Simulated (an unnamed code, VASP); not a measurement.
**Ta (generalised stacking fault on (110) of Ta) in two plane-wave programs**

Wanted: the spread between two codes on one cell, functional and k mesh. The cell is taken from a series of runs on this material, whose earlier steps may have relaxed, scaled, displaced or heated it; both programs get it as it stands.

Program: the unnamed code. Level of theory: plane waves, with VASP 6.6.1 beside it; PBE. Results are calculated unless marked as measured.

### Step 1. The starting structure

The cell holds 12 atoms: 12 Ta. Cell: a = 2.875 Å, b = 2.875 Å, c = 28.273 Å, α = 91.6°, β = 85.1°, γ = 109.5°. It derives from Ta. 48 atoms of Ta, stacked on (1 1 0); one fault a cell: the periodic image above is shifted rigidly by 2.396 A along the in-plane vector of length 2.875 A (1/2<111>); atoms relaxed along the normal alone with the MACE-MP-0b2 potential. Lattice constants are starting values near those of PBE. Folded to one surface cell (a quarter of the atoms). The structure's axis is c.

### Step 2. VASP: single point, PBE, pair 1

With cell and atoms fixed, the geometry can't cause a difference; cores, projectors, grids and the points listed under the comparison can.

Lines of VASP's logs that name or quote its potential files are left out.

File INCAR:

```
SYSTEM = Ta
PREC = Accurate
ENCUT = 500
EDIFF = 1E-06
NELM = 120
ISMEAR = -1
SIGMA = 0.1
LREAL = .FALSE.
ALGO = Normal
GGA = PE
NBANDS = 81
LASPH = .TRUE.
LORBIT = 11
LWAVE = .FALSE.
LCHARG = .FALSE.
ISIF = 2
GGA_COMPAT = .FALSE.
KPAR = 2
```

File POSCAR:

```
Ta
1.0
    2.8752000000      0.0000000000      0.0000000000
   -0.9584000000      2.7107700000      0.0000000000
    2.3960000000      0.0000000000     28.1711300000
Ta
12
Direct
    0.8514000000      0.0000000000      0.1783400000
    0.2823000000      0.5000000000      0.2612500000
    0.7130500000      0.0000000000      0.3443200000
    0.1436200000      0.5000000000      0.4276700000
    0.5742300000      0.0000000000      0.5109300000
    0.0048550000      0.5000000000      0.5941800000
    0.4354450000      0.0000000000      0.6774600000
    0.8660700000      0.5000000000      0.7607100000
    0.2966800000      0.0000000000      0.8439700000
    0.7272500000      0.5000000000      0.9273200000
    0.1580000000      0.0000000000      0.0103900000
    0.5889000000      0.5000000000      0.0933000000
```

File KPOINTS:

```
Automatic mesh
0
Gamma
10 10 1
0 0 0
```

The projector-augmented-wave data sets are Ta_pv (PBE family, release 64).

Launch:

```
mpirun -np 2 vasp_std
```

Numbers of over 12 decimals in the logs are rounded to 6 here.

Log:

```text
[banner, memory and clock lines left out]
running    2 mpi-ranks, on    1 nodes
 distrk:  each k-point on    1 cores,    2 groups
 distr:  one band on    1 cores,    1 groups

 POSCAR found type information on POSCAR Ta
 POSCAR found :  1 types and      12 ions
 LDA part: xc-table for (Slater+PW92), standard interpolation
 POSCAR, INCAR and KPOINTS ok, starting setup
 FFT: planning ... GRIDC
 FFT: planning ... GRID_SOFT
 FFT: planning ... GRID
 WAVECAR not read
 entering main loop
       N       E                     dE             d eps       ncg     rms          rms(c)
DAV:   1     0.141371515619E+04    0.14137E+04   -0.70342E+04  8424   0.166E+03
DAV:   2    -0.687337739756E+02   -0.14824E+04   -0.14430E+04  8872   0.513E+02
DAV:   3    -0.144974505725E+03   -0.76241E+02   -0.71538E+02 10493   0.989E+01
DAV:   4    -0.147494131030E+03   -0.25196E+01   -0.24605E+01  9992   0.157E+01
DAV:   5    -0.147583786518E+03   -0.89655E-01   -0.89328E-01 10792   0.243E+00    0.455E+01
DAV:   6    -0.145413747850E+03    0.21700E+01   -0.15395E+01 10384   0.185E+01    0.238E+01
DAV:   7    -0.609740725377E+03   -0.46433E+03   -0.37243E+03 13188   0.156E+02    0.862E+01
DAV:   8    -0.198544121878E+03    0.41120E+03   -0.49307E+02 10688   0.525E+01    0.343E+01
DAV:   9    -0.135509637036E+03    0.63034E+02   -0.28883E+02 11431   0.237E+01    0.128E+01
DAV:  10    -0.142543259695E+03   -0.70336E+01   -0.11691E+02 10704   0.197E+01    0.586E+00
DAV:  11    -0.142043271537E+03    0.49999E+00   -0.16531E+01 10544   0.115E+01    0.310E+00
DAV:  12    -0.141938088138E+03    0.10518E+00   -0.38857E+00 10640   0.631E+00    0.260E+00
DAV:  13    -0.141952128010E+03   -0.14040E-01   -0.27650E-01 10184   0.196E+00    0.227E+00
DAV:  14    -0.141932664889E+03    0.19463E-01   -0.47148E-02 10536   0.111E+00    0.188E+00
[...]
DAV:  18    -0.141888275699E+03    0.19204E-01   -0.22945E-02 11439   0.650E-01    0.631E-01
DAV:  19    -0.141882772842E+03    0.55029E-02   -0.60818E-03 10184   0.325E-01    0.464E-01
DAV:  20    -0.141883145933E+03   -0.37309E-03   -0.11097E-03  9584   0.130E-01    0.495E-01
DAV:  21    -0.141881826563E+03    0.13194E-02   -0.48092E-04 11384   0.936E-02    0.424E-01
DAV:  22    -0.141878207418E+03    0.36191E-02   -0.10187E-02 11208   0.441E-01    0.110E-01
DAV:  23    -0.141878103338E+03    0.10408E-03   -0.13657E-03  9864   0.143E-01    0.238E-02
DAV:  24    -0.141878114808E+03   -0.11470E-04   -0.13790E-04  9928   0.421E-02    0.183E-02
DAV:  25    -0.141878115562E+03   -0.75340E-06   -0.68256E-06  8384   0.130E-02
   1 F= -.14187812E+03 E0= -.14162556E+03  d E =-.505110E+00
```

Parts of OUTCAR (step 2):

```text
ion  position               nearest neighbor table
   1  0.851  0.000  0.178-  12 2.79   2 2.87   2 2.87  12 3.11  12 3.11   2 3.31   2 3.31
   2  0.282  0.500  0.261-   1 2.87   1 2.87   3 2.87   3 2.87   1 3.31   1 3.31   3 3.31   3 3.31

  LATTYP: Found a triclinic cell.
 ALAT       =     4.6951850819
 B/A-ratio  =     0.6123731189
 C/A-ratio  =     6.0008721461
 COS(alpha) =     0.0056692772
 COS(beta)  =     0.0138868517
 COS(gamma) =     0.8164967631

 Subroutine GETGRP returns: Found  2 space group operations
 (whereof  1 operations were pure point group operations)

The static configuration has the point symmetry C_1 .
 The point group associated with its full space group is S_2 .

 Found     52 irreducible k-points:

   k-points           NKPTS =     52   k-points in BZ     NKDIM =     52   number of bands    NBANDS=     81

   dimension x,y,z NGX =    24 NGY =   24 NGZ =  210
   dimension x,y,z NGXF=    48 NGYF=   48 NGZF=  420

   ENCUT  =  500.0 eV  36.75 Ry    6.06 a.u.   5.24  5.24 51.55*2*pi/ulx,y,z

   NELECT =     132.0000    total number of electrons

 k-points in reciprocal lattice and weights: Automatic mesh
   0.00000000  0.00000000  0.00000000       0.010
   0.10000000  0.00000000  0.00000000       0.020
   0.20000000  0.00000000  0.00000000       0.020
   0.30000000 -0.00000000 -0.00000000       0.020
   0.40000000  0.00000000  0.00000000       0.020
   0.50000000 -0.00000000  0.00000000       0.010
   0.00000000  0.10000000  0.00000000       0.020
   0.10000000  0.10000000  0.00000000       0.020
   0.20000000  0.10000000  0.00000000       0.020
[...]
0.40000000  0.50000000  0.00000000       0.020
   0.50000000  0.50000000  0.00000000       0.010

 average (electrostatic) potential at core
       1 -36.6906       2 -36.6192       3 -36.6063       4 -36.6109       5 -36.6081
       6 -36.6092       7 -36.6092       8 -36.6081       9 -36.6109      10 -36.6063
      11 -36.6192      12 -36.6906

 E-fermi :   5.3798

 k-point     1 :       0.0000    0.0000    0.0000
  band No.  band energies     occupation
    ...
     57       5.3030      1.36631
     58       5.3361      1.21526
     59       5.3432      1.18101
     60       5.3819      0.98970
     61       5.4437      0.69101
     62       5.6469      0.12940
     63       5.7450      0.05058
     64       5.8171      0.02491
     65       5.9167      0.00927
     66       5.9996      0.00406
    ...

 k-point     2 :       0.1000    0.0000    0.0000
  band No.  band energies     occupation
    ...
     58       5.0575      1.92335
     59       5.1043      1.88041
     60       5.2472      1.58050
     61       5.3720      1.03898
     62       5.4303      0.75261
     63       5.5354      0.34840
     64       5.6690      0.10509
     65       5.7245      0.06172
     66       5.7683      0.04025
     67       5.7881      0.03314
    ...

 k-point     3 :       0.2000    0.0000    0.0000
  band No.  band energies     occupation
    ...
     65       5.2115      1.68671
     66       5.2930      1.40877
     67       5.3508      1.14382
     68       5.3905      0.94677
     69       5.4796      0.53863
     70       5.5284      0.36900
     71       5.5772      0.24392
     72       5.8098      0.02678
     73       7.3798      0.00000
     74       7.5126      0.00000
    ...

  Total        0.8403508      1.4472132      0.8891103     -0.4427558      0.0677693      0.7353112
  in kB        6.1320571     10.5603448      6.4878563     -3.2307983      0.4945142      5.3655809
  external PRESSURE =       7.7267528 kB  Pullay stress =       0.0000000 kB

  energy-cutoff  :      500.00
  volume of cell :      219.57
      direct lattice vectors                 reciprocal lattice vectors
     2.875200000  0.000000000  0.000000000     0.347801892  0.122966291 -0.029581111
    -0.958400000  2.710770000  0.000000000     0.000000000  0.368898874  0.000000000
     2.396000000  0.000000000 28.171130000     0.000000000  0.000000000  0.035497334

 POSITION                                       TOTAL-FORCE (eV/Angst)
 -----------------------------------------------------------------------------------
      2.87525      0.00000      5.02404         0.452186      0.226982      0.008485
      0.95842      1.35539      7.35971        -0.076236     -0.092573     -0.000719
      2.87515      0.00000      9.69988         0.004472      0.028533      0.001263
      0.95843      1.35539     12.04795         0.011794     -0.008755     -0.001002
      2.87521      0.00000     14.39348        -0.004131     -0.001634      0.000247
      0.95841      1.35539     16.73872         0.005194      0.002962      0.000877
      2.87519      0.00000     19.08481        -0.005194     -0.002962     -0.000877
      3.83359      1.35539     21.43006         0.004131      0.001634     -0.000247
      2.87517      0.00000     23.77559        -0.011794      0.008755      0.001002
      3.83365      1.35539     26.12365        -0.004472     -0.028533     -0.001263
      0.47918      0.00000      0.29270         0.076236      0.092573      0.000719
      1.43755      1.35539      2.62837        -0.452186     -0.226982     -0.008485
 -----------------------------------------------------------------------------------
    total drift:                               -0.000002      0.000000      0.000026

  FREE ENERGIE OF THE ION-ELECTRON SYSTEM (eV)
  ---------------------------------------------------
  free  energy   TOTEN  =      -141.8781155616 eV

  energy  without entropy=     -141.3730059586  energy(sigma->0) =     -141.62556076

 total charge
# of ion       s       p       d       tot
------------------------------------------
    1        0.370   6.165   2.367   8.902
    2        0.369   6.170   2.370   8.909
    3        0.368   6.170   2.366   8.905
    4        0.368   6.170   2.363   8.902
    5        0.369   6.170   2.364   8.903
    6        0.369   6.170   2.364   8.903
    7        0.369   6.170   2.364   8.903
    8        0.369   6.170   2.364   8.903
    9        0.368   6.170   2.363   8.902
   10        0.368   6.170   2.366   8.905
   11        0.369   6.170   2.370   8.909
   12        0.370   6.165   2.367   8.902
--------------------------------------------------
tot          4.426  74.031  28.389 106.846

[... 3 further parts left out ...]
```

The run ends at a pressure of 0.77 GPa, with forces up to 0.51 eV/Å.

### Step 3. The unnamed code: single point, PBE, pair 1

The unnamed code runs on its default PAW (the set named soft_2) files.

The same cell, functional, mesh and smearing now go to the unnamed code, which takes its cutoff from its data sets.

File input.yaml:

```yaml
crystal:
  lattice:
    - [2.8752, 0.0, 0.0]
    - [-0.9584, 2.71077, 0.0]
    - [2.396, 0.0, 28.17113]
  atoms:
    - { symbol: Ta, position: [0.8514, 0.0, 0.17834] }
    - { symbol: Ta, position: [0.2823, 0.5, 0.26125] }
    - { symbol: Ta, position: [0.71305, 0.0, 0.34432] }
    - { symbol: Ta, position: [0.14362, 0.5, 0.42767] }
    - { symbol: Ta, position: [0.57423, 0.0, 0.51093] }
    - { symbol: Ta, position: [0.00486, 0.5, 0.59418] }
    - { symbol: Ta, position: [0.43545, 0.0, 0.67746] }
    - { symbol: Ta, position: [0.86607, 0.5, 0.76071] }
    - { symbol: Ta, position: [0.29668, 0.0, 0.84397] }
    - { symbol: Ta, position: [0.72725, 0.5, 0.92732] }
    - { symbol: Ta, position: [0.158, 0.0, 0.01039] }
    - { symbol: Ta, position: [0.5889, 0.5, 0.0933] }
kpoints:
  mp_grid: { grid: [10, 10, 1] }
hamiltonian:
  xc: pbe
scf:
  occupations: { method: fermi_dirac, width: 0.1 }
output:
  forces: true
  stress: true
  populations: true
  dos:
    method: { smearing: { sigma: 0.08 } }
    de: 0.1
    projected: { site_lists: { Ta: [Ta] } }
  eigenvalues: true
  write_density: true
  write_potential: true
  volumetric_format: npy
```

Launch:

```
dft run input.yaml --threads 6 --pin off --max-ram 102400MiB --backend cuda --events-out ev --progress --plain --runs-dir out
```

Log:

```text
Warning: the atoms were moved onto the symmetric positions of the space group found under crystal.symmetry.tolerance 1.0e-5 (fractional; no operation is sought that the atoms, as they stand in a round, miss by more than twice it, and no atom is moved by as much as it), and the run uses the moved positions. Before a round's move an operation carried an atom to 2.40e-5 Å from where it should land, the largest such dist [...]
Engine: dft, x86_64-unknown-linux-gnu
Pseudopotentials: kind: paw
Pseudopotential: Ta, paw, valence charge 13, recommended cutoff 420 eV (normal), Ta.paw
Functional definition: PBE
  parameter kappa = 0.804
  parameter beta = 0.066725
  exchange = pbe_x(kappa = kappa, mu = beta*pi^2/3)
  correlation = pbe_c(beta = beta)
device memory: the entry about to start is reckoned to put 11.1 GiB on a device that reports 62.0 GiB free
GPU FFT provider: cuFFT
GPU libraries: cuBLAS 13.8.2, cuFFT 12.4.0, cuSOLVER 12.3.4
Crystal: 12 atoms, lattice volume = 219.566 Å³
Basis set: ecut = 420 eV, 4289 PW (Γ), exchange–correlation on 40×40×384 points (8 copies of the dense FFT grid, shifted against one another)
Bands: 94, of which v1, the nominal top of the filled ones, is band 78 counted from 1 (77 counted from 0)
Symmetry: 2 space group operations
Space group: P-1 (ITA 2), of the structure as read, at distance tolerance 6.0e-5 Å
k-points: 52 of 100
Non-local potential: Ta, projectors of the file, l = 0: 3, l = 1: 2, l = 2: 2, l = 3: 1
PAW form: soft (Blöchl's): semilocal exchange-correlation on the pseudo side does not see the compensation charge
PAW one-centre angular grid: Ta, 590 points (default); XC on 64 Gauss nodes
Initial density: superposition of atomic densities (neutral atoms: chi_scale 0, normalization atom), corrected by the library's trained network
Initial wavefunctions: pseudopotential atomic-orbital guess
GPU buffer pool allocated for 76800 grid points (all kernels)
GPU transforms: local potential and band sums: pruned to the plane-wave sphere, on 20×20×192
Functional: x = pbe(κ = 0.804, μ = 0.219515), c = pbe(β = 0.066725)
SCF iter   1: F=—  HF=-119187.138738 eV  |F-HF|=—  |Δ(HF+E_count)|=         —  Δρ=2.97e-3  dr2=7.59e-1  ethr=1.77e-3  ⟨swp⟩=5.8  Hψ=19778  notcnv=0  defer=2
preconditioner: auto → Kerker (q_TF=auto, 2.577 Å⁻¹)  [metal: Δε(μ)=0.008 eV  Ē_g=4.185 eV  σ=0.100 eV  W_gap=0.02  n_scr=64 (ndim 8)  ℏωp=19.4 eV  f_vac=0.000  D(μ)=14.95/eV (n_scr^D=164)]
SCF iter   2: F=—  HF=-119187.135421 eV  |F-HF|=—  |Δ(HF+E_count)|=   3.32e-3  Δρ=1.66e-3  dr2=1.73e-1  ethr=4.87e-4  ⟨swp⟩=1.1  Hψ=5681  notcnv=0  defer=1
SCF iter   3: F=—  HF=-119187.135811 eV  |F-HF|=—  |Δ(HF+E_count)|=   3.90e-4  Δρ=3.28e-4  dr2=2.82e-4  ethr=1.11e-4  ⟨swp⟩=1.1  Hψ=4891  notcnv=0
SCF iter   4: F=—  HF=-119187.134927 eV  |F-HF|=—  |Δ(HF+E_count)|=   8.85e-4  Δρ=4.65e-5  dr2=5.05e-6  ethr=1.81e-7  ⟨swp⟩=2.0  Hψ=6466  notcnv=0
SCF iter   5: F=—  HF=-119187.135782 eV  |F-HF|=—  |Δ(HF+E_count)|=   8.55e-4  Δρ=1.79e-5  dr2=4.49e-7  ethr=3.23e-9  ⟨swp⟩=2.0  Hψ=8416  notcnv=0
SCF iter   6: F=-119187.135782 eV  HF=-119187.135782 eV  |F-HF|=9.95e-9  |Δ(HF+E_count)|=   4.89e-8  Δρ=3.03e-6  dr2=2.26e-8  ethr=6.41e-11  ⟨swp⟩=14.9  Hψ=43214  notcnv=0
SCF 1 converged in 6 iterations: F = -119187.135782 eV  dr2 = 2.26e-8
  greatest PAW one-centre occupation: 0.999 electrons in one spin orbital (limit 2), on the Ta atom at site 10 (counted from 0), in its partial waves of l = 0
SCF converged after 6 iterations
Free energy (F): -119187.135782 eV
Harris-Foulkes:  -119187.135782 eV  (|F-HF|=9.95e-9)
Internal energy: -119186.631196 eV  (E = F + TS)
E sigma→0 (E₀):  -119186.883489 eV
Entropy (-TS):   -0.504586 eV (-42.049 meV/atom)
Fermi energy:    18.330475 eV
--- Per-component energies (eV) ---
  E_band       = -1293.881240
  E_kinetic    = 4387.669160
  E_local      = -6682.735992  (includes V_loc(G=0)·N_el)
  E_nonlocal   = 176.309559
  E_hartree    = 2313.378449
  E_xc         = -2620.194683
  E_vxc        = -2446.790570  (∫ρ·V_xc dr)
  E_paw        = -100759.074158  (= ΣΔE_a)
  E_vpaw       = -1355.085809  (= ΣTr[D̂ρ^β])
  E_aug_tail   = 0.001622  (compensation charges beyond the density's cutoff)
  E_ewald      = -16001.985155
  E_smearing   = -0.504586  (= −TS)
  E_closure    = -0.000000  (closes the sum)
  Σ components = -119187.135782   (vs F -119187.135782, Δ=0.00e0)
--- Forces (eV/Å), atoms counted from 1 ---
  atom   1  Ta     0.45251177     0.22738854     0.00959263
  atom   2  Ta    -0.07619294    -0.09310131     0.00035254
  atom   3  Ta     0.00458104     0.02847194     0.00083556
  atom   4  Ta     0.01186907    -0.00864703    -0.00096116
  atom   5  Ta    -0.00420353    -0.00162762    -0.00040403
  atom   6  Ta     0.00512113     0.00293064     0.00029129
  atom   7  Ta    -0.00512113    -0.00293064    -0.00029129
  atom   8  Ta     0.00420353     0.00162762     0.00040403
  atom   9  Ta    -0.01186907     0.00864703     0.00096116
  atom  10  Ta    -0.00458104    -0.02847194    -0.00083556
  atom  11  Ta     0.07619294     0.09310131    -0.00035254
  atom  12  Ta    -0.45251177    -0.22738854    -0.00959263
  max |Σ_I F_I| component: 0.00e0 eV/Å
--- Stress (GPa, compression-positive) ---
        0.531075      -0.325791       0.537464
       -0.325791       0.976148       0.047917
        0.537464       0.047917       0.564740
  P = ⅓ Tr σ = 0.6907 GPa (6.907 kbar)
--- Band table (eV; the first three rows and the last of 52) ---
  k-point 0: bands = [... 74 lower, 18.6959, 18.7679, 18.8671, 18.9503, 18.9907, 19.0299, 19.0561, 19.0995, ... 12 higher]
  k-point 1: bands = [... 74 lower, 18.4350, 18.5894, 18.7034, 18.7339, 18.7690, 18.8286, 18.8635, 18.8869, ... 12 higher]
  k-point 2: bands = [... 74 lower, 18.0309, 18.1525, 18.1723, 18.1934, 18.2732, 18.3475, 18.4275, 18.5197, ... 12 higher]
  k-point 51: bands = [... 74 lower, 18.6033, 18.6725, 19.5520, 19.5850, 19.8801, 19.9849, 20.2338, 20.2940, ... 12 higher]
--- Löwdin populations: 12 sites ---
  site symbol       q [e]
     0     Ta     12.9098
     1     Ta     12.9046
     2     Ta     12.9081
     3     Ta     12.9066
     4     Ta     12.9071
     5     Ta     12.9068
     6     Ta     12.9068
     7     Ta     12.9071
     8     Ta     12.9066
     9     Ta     12.9081
    10     Ta     12.9046
    11     Ta     12.9098
  spilling = 0.007142 (of n_electrons = 156.000000)
```

Elapsed: 7.7 s, on 1 × NVIDIA H100 80GB HBM3 with 6 threads of AMD EPYC 7R13 (Zen 3), shared host; peak memory 1 GiB.

### Step 4. Side by side

Known differences besides the potentials themselves: the data sets hold 156 valence electrons in the unnamed code (on its default PAW (the set named soft_2) files) and 132 in VASP; the cutoff is 420 eV in the unnamed code and 500 eV in VASP. Total energies have different zeros and are not compared.

The two programs side by side:

```tsv
quantity	unnamed code	VASP	difference
pressure (GPa)	0.69	0.77	-0.08
```

Forces on 7 of the 12 atoms, those with the largest forces and the largest differences (eV/Å; atoms numbered as in POSCAR):

```tsv
atom	unnamed code x, y, z	VASP x, y, z
Ta1	0.453, 0.227, 0.010	0.452, 0.227, 0.008
Ta2	-0.076, -0.093, 0.000	-0.076, -0.093, -0.001
Ta3	0.005, 0.028, 0.001	0.004, 0.029, 0.001
Ta9	-0.012, 0.009, 0.001	-0.012, 0.009, 0.001
Ta10	-0.005, -0.028, -0.001	-0.004, -0.029, -0.001
Ta11	0.076, 0.093, 0.000	0.076, 0.093, 0.001
Ta12	-0.453, -0.227, -0.010	-0.452, -0.227, -0.008
```

The forces differ by 0.5 meV/Å r.m.s., which is 0.4 % of the r.m.s. force of 0.123 eV/Å (both taken over all components).

[end of part 1 of 2]

[Lines on the potential files, build, host, timing and source positions are cut from VASP's logs without a mark.]

[Logs are printed without paths, hosts, clocks, repeated set-up lines and the standing remarks that a program may print on its own settings, such as how far it seeks lower states.]

[Hosts, paths, dates, database ids (printed as entryN), source tags and the programs' standing remarks are cut or masked in the printed files.]

[VASP runs that did not converge can be left out without a line of their own.]
